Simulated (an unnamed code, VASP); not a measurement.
# BP in two plane-wave programs

One calculation is typed for both programs; each brings its own data sets and cutoff. How far apart do they land?

Calculated with the unnamed code; plane waves, with VASP 6.6.1 beside it; G0W0 gap at PBE.

In doubt: GW ran without a cut-off Coulomb interaction for the vacuum, so the values of those runs are not to be relied on.

## Step 1: Set-up

The cell holds 2 atoms: 1 B and 1 P. Cell: a = 3.091 Å, b = 3.091 Å, c = 20.000 Å, α = 90.0°, β = 90.0°, γ = 120.0°. Vacuum lies along c.

## Step 2: unnamed code: G0W0 gap, PBE

The unnamed code runs on its default PAW (the set named soft_2) files.

Quasiparticle shifts depend on high empty states and on the cores, so they are the hardest test of two PAW sets.

File input.yaml:

```yaml
crystal:
  lattice:
    - [3.0907006461, 0.0, 0.0]
    - [-1.545350323, 2.676625275, 0.0]
    - [0.0, 0.0, 20.0]
  atoms:
    - { symbol: B, position: [0.3333333333, 0.6666666667, 0.4998728456] }
    - { symbol: P, position: [0.6666666667, 0.3333333333, 0.5001271544] }
hamiltonian:
  xc: pbe
  pseudopotentials: { kind: paw }
kpoints:
  mp_grid: { grid: [9, 9, 1] }
scf:
  occupations: { method: fixed }
gw:
  n_empty_bands: 324
  ecut_chi: 90.0
  qp_bands: [v2, c2]
  qp_kpoints: band_edges
  screening: { model: contour_deformation }
```

On the command line:

```console
$ dft run input.yaml --threads 4 --pin off --max-ram 9216MiB --backend cpu --events-out ev --progress --plain --runs-dir out
```

Numbers of over 12 decimals in the logs are rounded to 6 here.

What it wrote:

```text
Engine: dft, aarch64-unknown-linux-gnu
Pseudopotentials: kind: paw
Pseudopotential: B, paw, valence charge 3, recommended cutoff 420 eV (normal), B.paw
Pseudopotential: P, paw, valence charge 5, recommended cutoff 420 eV (normal), P.paw
Functional definition: PBE
  parameter kappa = 0.804
  parameter beta = 0.066725
  exchange = pbe_x(kappa = kappa, mu = beta*pi^2/3)
  correlation = pbe_c(beta = beta)
Crystal: 2 atoms, lattice volume = 165.453 Å³
Basis set: ecut = 420 eV, 3187 PW (Γ)
Bands: 8, of which v1, the nominal top of the filled ones, is band 4 counted from 1 (3 counted from 0)
Symmetry: 6 space group operations
Space group: P3m1 (ITA 156), of the structure as read, at distance tolerance 5.5e-5 Å
k-points: 12 of 81 (time reversal used)
Non-local potential: B, projectors of the file, l = 0: 2, l = 1: 2, l = 2: 1
Non-local potential: P, projectors of the file, l = 0: 2, l = 1: 2, l = 2: 2
PAW form: soft (Blöchl's): semilocal exchange-correlation on the pseudo side does not see the compensation charge
PAW one-centre angular grid: B, 110 points (default); XC on 64 Gauss nodes
PAW one-centre angular grid: P, 110 points (default); XC on 64 Gauss nodes
Initial density: superposition of atomic densities (neutral atoms: chi_scale 0, normalization atom), corrected by the library's trained network
Initial wavefunctions: pseudopotential atomic-orbital guess
Functional: x = pbe(κ = 0.804, μ = 0.219515), c = pbe(β = 0.066725)
SCF iter   1: F=—  HF=-911.511661 eV  |F-HF|=—  |Δ(HF+E_count)|=         —  Δρ=9.83e-4  dr2=2.16e-3  ethr=1.77e-3  ⟨swp⟩=6.4  Hψ=779  notcnv=0  defer=19
preconditioner: auto → none  [insulator: Δε(μ)=0.721 eV  Ē_g=11.632 eV  n_scr=10 (ndim 8)  ℏωp=8.2 eV  f_vac=0.755  ε∞_Penn≈1.5]
SCF iter   2: F=—  HF=-911.512667 eV  |F-HF|=—  |Δ(HF+E_count)|=   1.01e-3  Δρ=3.75e-4  dr2=2.16e-4  ethr=2.70e-5  ⟨swp⟩=3.4  Hψ=285  notcnv=0  defer=24
SCF iter   3: F=—  HF=-911.513084 eV  |F-HF|=—  |Δ(HF+E_count)|=   4.17e-4  Δρ=1.68e-4  dr2=3.47e-5  ethr=2.70e-6  ⟨swp⟩=2.9  Hψ=170  notcnv=0  defer=24
SCF iter   4: F=—  HF=-911.513184 eV  |F-HF|=—  |Δ(HF+E_count)|=   1.00e-4  Δρ=4.80e-5  dr2=1.12e-5  ethr=4.34e-7  ⟨swp⟩=2.8  Hψ=157  notcnv=0  defer=23
SCF iter   5: F=—  HF=-911.513190 eV  |F-HF|=—  |Δ(HF+E_count)|=   5.66e-6  Δρ=2.07e-5  dr2=2.46e-6  ethr=1.40e-7  ⟨swp⟩=2.0  Hψ=128  notcnv=0  defer=23
SCF iter   6: F=—  HF=-911.513191 eV  |F-HF|=—  |Δ(HF+E_count)|=   1.01e-6  Δρ=5.78e-6  dr2=1.31e-7  ethr=3.08e-8  ⟨swp⟩=2.2  Hψ=134  notcnv=0  defer=23
SCF iter   7: F=-911.513191 eV  HF=-911.513191 eV  |F-HF|=8.84e-10  |Δ(HF+E_count)|=   7.89e-8  Δρ=9.01e-7  dr2=3.03e-9  ethr=1.25e-9  ⟨swp⟩=8.7  Hψ=703  notcnv=0
SCF 1 converged in 7 iterations: F = -911.513191 eV  dr2 = 3.03e-9
  greatest PAW one-centre occupation: 0.786 electrons in one spin orbital (limit 2), on the P atom at site 1 (counted from 0), in its partial waves of l = 0
NSCF: frozen V_eff on 12 k-points
G₀W₀ screening: q 1/12
G₀W₀ screening: q 2/12 (q-point 7)
G₀W₀ screening: q 3/12 (q-point 8)
G₀W₀ screening: q 4/12 (q-point 11)
G₀W₀ screening: q 5/12 (q-point 2)
G₀W₀ screening: q 6/12 (q-point 3)
G₀W₀ screening: q 7/12 (q-point 4)
G₀W₀ screening: q 8/12 (q-point 5)
G₀W₀ screening: q 9/12 (q-point 6)
G₀W₀ screening: q 10/12 (q-point 9)
G₀W₀ screening: q 11/12 (q-point 10)
G₀W₀ screening: q 12/12
G₀W₀ self-energy: k 1/8
G₀W₀ self-energy: k 2/8
G₀W₀ self-energy: k 3/8
G₀W₀ self-energy: k 4/8
G₀W₀ self-energy: k 5/8
G₀W₀ self-energy: k 6/8
G₀W₀ self-energy: k 7/8
G₀W₀ self-energy: k 8/8
NSCF: frozen V_eff on 1 k-points
SCF converged after 7 iterations
Free energy (F): -911.513191 eV
Harris-Foulkes:  -911.513191 eV  (|F-HF|=8.84e-10)
Internal energy: -911.513191 eV  (E = F + TS)
E sigma→0 (E₀):  -911.513191 eV
Fermi energy:    -2.961604 eV
--- Per-component energies (eV) ---
  E_band       = -74.178865
  E_kinetic    = 123.558753
  E_local      = -1994.057949  (includes V_loc(G=0)·N_el)
  E_nonlocal   = 47.042985
  E_hartree    = 929.980831
  E_xc         = -94.678740
  E_vxc        = -100.063476  (∫ρ·V_xc dr)
  E_paw        = -648.444791  (= ΣΔE_a)
  E_vpaw       = -10.621435  (= ΣTr[D̂ρ^β])
  E_aug_tail   = -0.000000  (compensation charges beyond the density's cutoff)
  E_ewald      = 725.085721
  E_smearing   = -0.000000  (= −TS)
  E_closure    = -0.000000  (closes the sum)
  Σ components = -911.513191   (vs F -911.513191, Δ=0.00e0)
--- Band table (eV; the first three rows and the last of 12) ---
  k-point 0: bands = ["-17.2985", "-7.6425", "-4.5784", "-4.5784", "0.5326", "1.7110", "2.0058", "2.0058"]
  k-point 1: bands = ["-17.0942", "-7.4195", "-5.5008", "-4.9623", "0.7636", "1.7268", "1.9650", "2.2903"]
  k-point 2: bands = ["-16.4900", "-7.4917", "-6.7594", "-5.7147", "1.0173", "1.6256", "2.7000", "3.0633"]
  k-point 11: bands = ["-13.4187", "-11.1497", "-9.7847", "-2.9616", "-2.2119", "3.2999", "4.7226", "5.7994"]
--- G₀W₀: contour deformation, 7 samples at zero and on the imaginary axis and 2 off it, 81 q-points, 324 empty bands' worth ---
  eigenvalues of the whole cell's RPA ε∞ on this k-mesh (on a slab, of 1 + 4πα/V) = 1.1397, 7.9402, 7.9402; static W/v taken at q = 0 is 0.595254
  bands read: the sum over 328 bands ends inside a degenerate multiplet in 1 slot, whose members it reads at an even weight; the widest, k=0: bands 328 to 329 (counted from 1) at 1/2 each
  gw.qp_kpoints: band_edges: 8 of 12 stored k-points solved, in 1 pass; an edge of the gap read off the rows below is read off those points alone
    valence top: of the k-points left out ik 7 came nearest to being solved in a further pass, in band 4 (counted from 1, as in the quasiparticle table): it holds the edge there only if its correction is more favourable than any solved in that band by at least 1.958 eV; those differ by 0.110 eV
    conduction bottom: of the k-points left out ik 7 came nearest to being solved in a further pass, in band 5 (counted from 1, as in the quasiparticle table): it holds the edge there only if its correction is more favourable than any solved in that band by at least 1.592 eV; those differ by 0.488 eV
  `?` marks the rows in doubt; gw_qp.tsv's column doubts and the gw_qp event give each row's grounds
    ik  band        ε_KS         Σx   Σc(E_QP)       V_xc       Z   E_QP_lin       E_QP  E_QP is
     0     3     -4.5784   -18.2438     2.3319   -15.5749  0.6251    -4.9355    -4.9153  root
     0     4     -4.5784   -18.2438     2.3319   -15.5749  0.6251    -4.9355    -4.9153  root
     0     5      0.5326    -1.6223    -2.6109    -4.1993  0.7023     0.4989     0.4987  root
     0     6      1.7110    -0.3735    -1.4479    -1.6100  0.7695     1.5035     1.4996  root
     1     3     -5.5008   -18.4384     2.6763   -15.4216  0.6045    -5.8694    -5.8414  root
     1     4     -4.9623   -18.2286     2.4496   -15.4350  0.6197    -5.3280    -5.3062  root
     1     5      0.7636    -1.8061    -2.7094    -4.5047  0.6965     0.7528     0.7528  root
     1     6      1.7268    -7.6668    -4.7516   -12.8990  0.6205     2.2568     2.2074  root
     2     3     -6.7594   -14.8490     3.1399   -11.4046  0.5480    -7.0806    -7.0640  root ?
     2     4     -5.7147   -18.3358     2.7356   -15.2416  0.6065    -6.0978    -6.0733  root
     2     5      1.0173    -7.1503    -4.5380   -12.1177  0.6303     1.4848     1.4467  root
     2     6      1.6256    -2.3166    -2.8758    -5.2174  0.6848     1.6506     1.6505  root
     3     3     -6.3642   -18.5039     3.0024   -15.1272  0.5993    -6.7660    -6.7385  root ?
     3     4     -5.7052   -14.3109     2.4018   -11.6025  0.5575    -6.0294    -6.0118  root ?
     3     5      0.5491    -7.9342    -4.6401   -13.0287  0.6311     1.0469     1.0035  root
     3     6      0.7273    -6.9004    -4.7407   -11.8649  0.6099     0.9585     0.9511  root
     4     3     -6.7189   -18.6114     3.1479   -15.0779  0.5981    -7.1333    -7.1044  root ?
     4     4     -4.4827   -13.8136     1.4831   -12.0112  0.6024    -4.8210    -4.8019  root
     4     5     -1.2249    -7.4256    -3.6359   -11.2826  0.6233    -0.9960    -1.0038  root
     4     6      0.2648    -8.0005    -4.5824   -13.0288  0.6338     0.7517     0.7107  root
     8     3     -7.5442   -18.5443     3.4419   -14.7403  0.5700    -7.9287    -7.9063  root ?
     8     4     -4.0227   -13.6867     1.1560   -12.2257  0.6124    -4.3430    -4.3277  root
     8     5     -1.6158    -7.6141    -3.4098   -11.2347  0.6300    -1.3980    -1.4050  root
     8     6      1.2742    -7.9332    -4.8661   -13.2252  0.6050     1.7414     1.7000  root
    10     3     -8.9138   -18.4703     3.9888   -14.1416  0.5648    -9.2611    -9.2536  root ?
    10     4     -3.8549   -13.3175     0.8884   -12.1481  0.6129    -4.1490    -4.1359  root
    10     5     -1.4112    -8.1737    -3.4116   -11.8014  0.6184    -1.1882    -1.1950  root
    10     6      3.4362    -7.0304    -5.4469   -12.8787  0.6073     3.8810     3.8376  root
    11     3     -9.7847   -18.1999     4.3108   -13.5912  0.5352   -10.0985   -10.0826  root ?
    11     4     -2.9616   -13.4652     0.3267   -12.8898  0.6288    -3.2196    -3.2102  root
    11     5     -2.2119    -8.1597    -2.9608   -11.3182  0.6311    -2.0086    -2.0142  root
    11     6      3.2999    -3.6696    -4.2966    -8.1540  0.6730     3.4947     3.4877  root
```

Wall time 2.2 min (4 threads of Arm Neoverse V2, shared host); peak memory 1.8 GiB.

Reading the cycles: dr2 is the Hartree energy of the density residual (eV), the measure of convergence; HF is the Harris–Foulkes estimate of the energy, which meets the free energy F at convergence.

(Part 1 of 2 ends here.)

[Lines on the potential files, build, host, timing and source positions are cut from VASP's logs without a mark.]

[Logs are printed without paths, hosts, clocks, repeated set-up lines and the standing remarks that a program may print on its own settings, such as how far it seeks lower states.]

[Hosts, paths, dates, database ids (printed as entryN), source tags and the programs' standing remarks are cut or masked in the printed files.]
